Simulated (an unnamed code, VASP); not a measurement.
# W2C in two plane-wave programs, part 2 of 2

Aim: how closely do two programs agree when they are given the same cell, functional and k mesh? The cell is taken from a series of runs on this material, whose earlier steps may have relaxed, scaled, displaced or heated it; both programs get it as it stands.

VASP 6.6.1 and the unnamed code.

So far: The starting structure; VASP: zone-centre phonons, PBE.

## 3. The unnamed code: zone-centre phonons, PBE

Level of this step: the unnamed code beside VASP: Kohn-Sham DFT, plane waves, PBE (unnamed code).

The unnamed code runs on its PAW soft_1 files.

The same cell, functional, mesh and smearing now go to the unnamed code, which takes its cutoff from its data sets.

File input.yaml:

```yaml
crystal:
  lattice:
    - [2.9026676068, 0.0, 0.0]
    - [-1.4513338034, 2.5137838863, 0.0]
    - [0.0, 0.0, 28.6]
  atoms:
    - { symbol: C, position: [0.0, 0.0, 0.3496503497] }
    - { symbol: W, position: [0.3333333333, 0.6666666667, 0.3950560827] }
    - { symbol: W, position: [0.6666666667, 0.3333333333, 0.3042446167] }
  periodic: [true, true, false]
kpoints:
  mp_grid: { grid: [18, 18, 1] }
hamiltonian:
  xc: pbe
  pseudopotentials: { kind: paw, paw: { folder: soft_1 } }
scf:
  occupations: { method: methfessel_paxton, width: 0.2 }
output:
  eigenvalues: true
phonons:
  method: dfpt
```

Started as:

```bash
$ dft run input.yaml --threads 4 --pin off --max-ram 16384MiB --backend cpu --events-out ev --progress --plain --runs-dir out
```

Numbers of over 12 decimals in the logs are rounded to 6 here.

Log:

```text
Warning: crystal.symmetry: narrowed to the stabiliser of the run's FFT grids — unitary ops 12 → 6. A phonons.method: dfpt run fills in the rows of the dynamical matrix that it does not solve by its symmetry operations, which is exact only for operations that map its FFT grids onto themselves: filled in by any other, the frequencies could depend on the order in which like atoms are typed, or, by more than the grids' own error, on where the crystal sits among the grids' points. Excluded: 6 operations. The run can therefore solve more perturbations, solve them on more k-points, or both, and cost more. [rest of the remark cut]
Engine: dft, aarch64-unknown-linux-gnu
Pseudopotentials: kind: paw
Pseudopotential: C, paw, valence charge 4, recommended cutoff 420 eV (normal), soft_1/C.paw
Pseudopotential: W, paw, valence charge 14, recommended cutoff 420 eV (normal), soft_1/W.paw
Functional definition: PBE
  parameter kappa = 0.804
  parameter beta = 0.066725
  exchange = pbe_x(kappa = kappa, mu = beta*pi^2/3)
  correlation = pbe_c(beta = beta)
Crystal: 3 atoms, lattice volume = 208.685 Å³
Basis set: ecut = 420 eV, 4079 PW (Γ), exchange–correlation on 40×40×384 points (8 copies of the dense FFT grid, shifted against one another)
Bands: 20, of which v1, the nominal top of the filled ones, is band 16 counted from 1 (15 counted from 0)
Symmetry: 12 space group operations
k-points: 91 of 324 (irreducible under 2 space group operations, time reversal used)
Non-local potential: C, projectors of the file, l = 0: 2, l = 1: 2, l = 2: 1
Non-local potential: W, projectors of the file, l = 0: 3, l = 1: 2, l = 2: 2, l = 3: 1
PAW form: soft (Blöchl's): semilocal exchange-correlation on the pseudo side does not see the compensation charge
PAW one-centre angular grid: C, 110 points (default); XC on 64 Gauss nodes
PAW one-centre angular grid: W, 590 points (default); XC on 64 Gauss nodes
Initial density: superposition of atomic densities (neutral atoms: chi_scale 0, normalization atom)
Initial wavefunctions: pseudopotential atomic-orbital guess
Functional: x = pbe(κ = 0.804, μ = 0.219515), c = pbe(β = 0.066725)
SCF iter   1: F=—  HF=-21022.470351 eV  |F-HF|=—  |Δ(HF+E_count)|=         —  Δρ=5.35e-2  dr2=1.37e1  ethr=3.10e-3  ⟨swp⟩=11.5  Hψ=32821  notcnv=0
automatic band count: the SCF goes on with 24 bands, as 20 were too few: they end inside the smearing window of the response
preconditioner: auto → LDOS  [metal: Δε(μ)=0.016 eV  Ē_g=9.388 eV  σ=0.200 eV  W_gap=0.07  n_scr=18 (ndim 8)  ℏωp=10.3 eV  f_vac=0.740  D(μ)=1.65/eV (n_scr^D=10)  β→1.0]
SCF iter   2: F=—  HF=-21023.852856 eV  |F-HF|=—  |Δ(HF+E_count)|=    1.38e0  S|Δr|=    0.00e0  Δρ=6.51e-2  dr2=2.16e1  ethr=3.10e-3  ⟨swp⟩=5.8  Hψ=7807  notcnv=0  defer=253
SCF iter   3: F=—  HF=-21019.804832 eV  |F-HF|=—  |Δ(HF+E_count)|=    4.05e0  S|Δr|=    0.00e0  Δρ=1.38e-2  dr2=5.70e-1  ethr=3.10e-3  ⟨swp⟩=4.3  Hψ=6532  notcnv=0  defer=187
SCF iter   4: F=—  HF=-21019.709853 eV  |F-HF|=—  |Δ(HF+E_count)|=   9.50e-2  S|Δr|=    0.00e0  Δρ=1.93e-3  dr2=7.72e-3  ethr=1.78e-3  ⟨swp⟩=3.2  Hψ=4562  notcnv=0  defer=241
SCF iter   5: F=—  HF=-21019.712684 eV  |F-HF|=—  |Δ(HF+E_count)|=   2.83e-3  S|Δr|=    0.00e0  Δρ=6.57e-4  dr2=8.72e-4  ethr=2.41e-5  ⟨swp⟩=3.9  Hψ=4747  notcnv=0  defer=241
SCF iter   6: F=—  HF=-21019.712716 eV  |F-HF|=—  |Δ(HF+E_count)|=   3.18e-5  S|Δr|=    0.00e0  Δρ=2.29e-4  dr2=6.22e-5  ethr=2.73e-6  ⟨swp⟩=4.0  Hψ=4247  notcnv=0  defer=241
SCF iter   7: F=—  HF=-21019.712795 eV  |F-HF|=—  |Δ(HF+E_count)|=   7.88e-5  S|Δr|=    0.00e0  Δρ=6.99e-5  dr2=7.16e-6  ethr=1.94e-7  ⟨swp⟩=3.4  Hψ=4409  notcnv=0  defer=241
SCF iter   8: F=—  HF=-21019.712787 eV  |F-HF|=—  |Δ(HF+E_count)|=   7.39e-6  S|Δr|=    0.00e0  Δρ=2.20e-5  dr2=4.08e-7  ethr=2.24e-8  ⟨swp⟩=4.2  Hψ=4892  notcnv=0  defer=241
SCF iter   9: F=—  HF=-21019.712910 eV  |F-HF|=—  |Δ(HF+E_count)|=   1.23e-4  S|Δr|=    0.00e0  Δρ=1.89e-6  dr2=6.07e-9  ethr=1.27e-9  ⟨swp⟩=3.8  Hψ=4794  notcnv=0  defer=245
SCF iter  10: F=—  HF=-21019.712910 eV  |F-HF|=—  |Δ(HF+E_count)|=   3.77e-8  S|Δr|=    0.00e0  Δρ=3.88e-7  dr2=2.38e-10  ethr=1.90e-11  ⟨swp⟩=4.5  Hψ=4579  notcnv=0  defer=245
SCF iter  11: F=-21019.712911 eV  HF=-21019.712911 eV  |F-HF|=6.18e-11  |Δ(HF+E_count)|=   2.62e-9  S|Δr|=    0.00e0  Δρ=4.42e-8  dr2=2.38e-12  ethr=1.00e-12  ⟨swp⟩=24.4  Hψ=25146  notcnv=0
SCF 1 converged in 11 iterations: F = -21019.712911 eV  dr2 = 2.38e-12
  greatest PAW one-centre occupation: 0.999 electrons in one spin orbital (limit 2), on the W atom at site 2 (counted from 0), in its partial waves of l = 0
DFPT response loops at Γ: preconditioner auto → none (partly filled bands, converged f_vac=0.745); β = 0.50; Broyden in place of MSR1
SCF converged after 11 iterations
Stability not checked: this state was not tested for a lower state beside it, because cold or Methfessel-Paxton smearing, or corrected tetrahedra, fill the levels in a way that the test cannot read (fill_not_monotonic; see scf.lower_state_search)
Free energy (F): -21019.712911 eV
Harris-Foulkes:  -21019.712911 eV  (|F-HF|=6.18e-11)
Internal energy: -21019.715010 eV  (E = F + TS)
E sigma→0 (E₀):  -21019.713435 eV
Entropy (-TS):   0.002100 eV (0.700 meV/atom)
Fermi energy:    -5.234990 eV
--- Per-component energies (eV) ---
  E_band       = -999.842534
  E_kinetic    = 927.325809
  E_local      = -73016.971278  (includes V_loc(G=0)·N_el)
  E_nonlocal   = -26.944892
  E_hartree    = 35982.888779
  E_xc         = -579.938681
  E_vxc        = -517.385694  (∫ρ·V_xc dr)
  E_paw        = -17255.158699  (= ΣΔE_a)
  E_vpaw       = -331.644367  (= ΣTr[D̂ρ^β])
  E_aug_tail   = 0.000309  (compensation charges beyond the density's cutoff)
  E_ewald      = 32949.083644
  E_smearing   = 0.002100  (= −TS)
  E_closure    = 0.000000  (closes the sum)
  Σ components = -21019.712911   (vs F -21019.712911, Δ=0.00e0)
--- Band table (eV; the first three rows and the last of 91) ---
  k-point 0: bands = [... 12 lower, -8.7079, -6.1967, -6.1487, -6.0679, -6.0679, -4.1280, -4.1280, -3.6035, ... 4 higher]
  k-point 1: bands = [... 12 lower, -8.6390, -6.3421, -6.1885, -6.0656, -5.9685, -4.3717, -4.2639, -3.5408, ... 4 higher]
  k-point 2: bands = [... 12 lower, -8.4755, -6.7057, -6.5144, -5.8937, -5.6764, -4.5612, -4.4250, -3.4903, ... 4 higher]
  k-point 90: bands = [... 12 lower, -7.7177, -6.9101, -6.5792, -5.7127, -4.2296, -3.3663, -2.2703, -1.3405, ... 4 higher]
--- Phonons (Γ-DFPT): 6 representative perturbations + reference, on 91 of 324 k-points (Σ response iterations 32) ---
  ASR residual: 3.625e-5 → 0.000e0 eV/Å²; symmetrization residual: 8.741e-6 eV/Å²
  The last average, over the group as it would stand without the narrowing to the FFT grids, took up to 5.266e-7 eV/Å² of the zone centre's force constants
  ASR residual per site (eV/Å²): 3.62e-5 3.53e-5 3.49e-5
  Γ frequencies (cm⁻¹): 0.00 0.00 0.00 89.76 89.76 139.75 592.95 592.95 704.63
  non-analytic LO–TO correction: not included (Born effective charges unavailable; polar crystals: no LO–TO splitting at Γ)
```

It took 73 s on 4 threads of Arm Neoverse V2, shared host; peak memory 1.4 GiB.

## 4. Side by side

Known differences besides the potentials themselves: the unnamed code cuts the interaction across the vacuum, VASP repeats the sheet without a dipole correction; the data sets hold 32 valence electrons in the unnamed code (on its PAW soft_1 files) and 16 in VASP; the cutoff is 420 eV in the unnamed code and 600 eV in VASP. Total energies have different zeros and are not compared.

Compared:

```csv
quantity,unnamed code,VASP,difference
optical mode 1 to 2 (cm⁻¹),89.8,92.0,-2.40 %
optical mode 3 (cm⁻¹),139.8,142.2,-1.70 %
optical mode 4 to 5 (cm⁻¹),593.0,604.1,-1.84 %
optical mode 6 (cm⁻¹),704.6,718.2,-1.89 %
```

Modes are paired by rising frequency, not by their patterns, so a pair may set unlike modes beside each other; they are those without the splitting of longitudinal modes. Where the cell holds vacuum, a pressure given here is an average over it and none of the material.

## 5. Results

```yaml
r_m_s_difference_of_the_optical_zone_centre_modes_each_program_s_sorted_by_frequency_zone_centre_phonons_pbe: 8.6 cm⁻¹
difference_in_optical_mode_1_to_2_zone_centre_phonons_pbe: -2.4 %
```

In words: The r.m.s. difference of the optical zone-centre modes, each program's sorted by frequency is 8.6 cm⁻¹ (zone-centre phonons, PBE). The data sets hold unlike numbers of valence electrons (32 in the unnamed code and 16 in VASP), so part of the differences may come from the potentials. Among the rows given in per cent, the largest difference of the zone-centre phonons, PBE pair is in optical mode 1 to 2, -2.4 %. How closely two codes agree says nothing of how well the functional describes the real material.

[Lines on the potential files, build, host, timing and source positions are cut from VASP's logs without a mark.]

[Logs are printed without paths, hosts, clocks, repeated set-up lines and the standing remarks that a program may print on its own settings, such as how far it seeks lower states.]

[Hosts, paths, dates, database ids (printed as entryN), source tags and the programs' standing remarks are cut or masked in the printed files.]

[VASP runs that did not converge can be left out without a line of their own.]
